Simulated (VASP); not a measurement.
A convergence study with VASP on Ag2O (cuprite): one setting is varied, all else stays as given below, so the limit is that of these other settings.

```xyz
6
Lattice="4.7300 0.0000 0.0000 0.0000 4.7300 0.0000 0.0000 0.0000 4.7300" Properties=species:S:1:pos:R:3 pbc="T T T"
Ag     3.5475     1.1825     3.5475
Ag     1.1825     3.5475     3.5475
Ag     3.5475     3.5475     1.1825
Ag     1.1825     1.1825     1.1825
O      0.0000     0.0000     0.0000
O      2.3650     2.3650     2.3650
```

Calculation: PBE GGA, VASP's PBE PAW potentials (set 64) (plane waves; VASP). The tightest run used: 700 eV cut-off, 9×9×9 Monkhorst-Pack mesh, Gaussian smearing of 0.050 eV, potentials Ag O.

### Question
The settings run are 1×1×1 mesh; 2×2×2 mesh; 3×3×3 mesh; 4×4×4 mesh; 5×5×5 mesh; 6×6×6 mesh; 7×7×7 mesh; 8×8×8 mesh; 9×9×9 mesh. From which on does the stress (every component) stay within 0.5 GPa of the tightest run?

### Answer
From 3×3×3 mesh on: it is off by 0.19 there and by no more than 0.5 in any finer run, while 2×2×2 mesh is off by 0.57.
```tsv
setting	E (eV/atom)	pressure (GPa)	irreducible k-points	difference judged (GPa)
1×1×1 mesh	-2.8391	19.85	1	15.84
2×2×2 mesh	-3.6051	3.44	1	0.57
3×3×3 mesh	-3.5636	4.20	4	0.19
4×4×4 mesh	-3.5674	3.96	4	0.05
5×5×5 mesh	-3.5665	4.04	10	0.02
6×6×6 mesh	-3.5667	4.00	10	0.01
7×7×7 mesh	-3.5666	4.02	20	0.00
8×8×8 mesh	-3.5666	4.00	20	0.01
9×9×9 mesh	-3.5666	4.01	35	0.00
```

The compound is Ag2O in the cuprite structure. The cell was not relaxed at this level.
